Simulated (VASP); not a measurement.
Write the native input for VASP 6.6.1 that does the following.

| Property | Result |
| --- | --- |
| Task | single point |
| Functional | PBE |
| Potentials or basis | VASP PAW PBE potentials, release 64 (Sc_sv, Tl_d, Hg) |
| Cutoff | 520 eV |
| k mesh | 8 × 8 × 8 |
| Occupations | gaussian, width 0.1 eV |
| Spin | no spin polarisation |
| Dipole correction | no |
| Further INCAR settings | ALGO = Fast; EDIFF = 1e-06; NBANDS = 37 |

The structure of Sc3TlHg lies in POSCAR:

```
Sc3TlHg
1.0
    5.3683233098      0.0000000000      0.0000000000
    0.0000000000      5.3683233098      0.0000000000
    0.0000000000      0.0000000000      5.3683233098
Sc Tl Hg
3 1 1
Direct
    0.0000000000      0.5000000000      0.0000000000
    0.0000000000      0.0000000000      0.5000000000
    0.5000000000      0.0000000000      0.0000000000
    0.0000000000      0.0000000000      0.0000000000
    0.5000000000      0.5000000000      0.5000000000
```

The cell was built by a generator and needn't be a form met in nature.

The cell isn't the ideal one: species swapped into the RbAgF3 type (Pm-3m, No. 221).

These files were run (other wordings do the same):

INCAR

```
SYSTEM = Sc3TlHg
ALGO = Fast
EDIFF = 1E-6
ENCUT = 520
GGA = PE
ISIF = 2
ISMEAR = 0
LASPH = .True.
LCHARG = .True.
LELF = .True.
LREAL = .False.
LVHAR = .True.
LWAVE = .False.
NBANDS = 37
NELM = 60
PREC = Accurate
SIGMA = 0.1
```

KPOINTS

```
k-points
0
Gamma
  8 8 8
  0 0 0
```

Potentials or basis: VASP PAW PBE potentials, release 64 (Sc_sv, Tl_d, Hg).

Command:

```console
$ cat potpaw_PBE.64/Sc_sv/POTCAR potpaw_PBE.64/Tl_d/POTCAR potpaw_PBE.64/Hg/POTCAR > POTCAR
$ mpirun -np 1 vasp_std > vasp.out
```

It gave:

```
Pressure               : 0.0 GPa
Band gap on the k mesh : none (metal or under the smearing width)
```

Run time: 6 min on 1 thread of Intel(R) Xeon(R) Platinum 8488C (Sapphire Rapids) (shared host), peak memory 0.37 GiB.
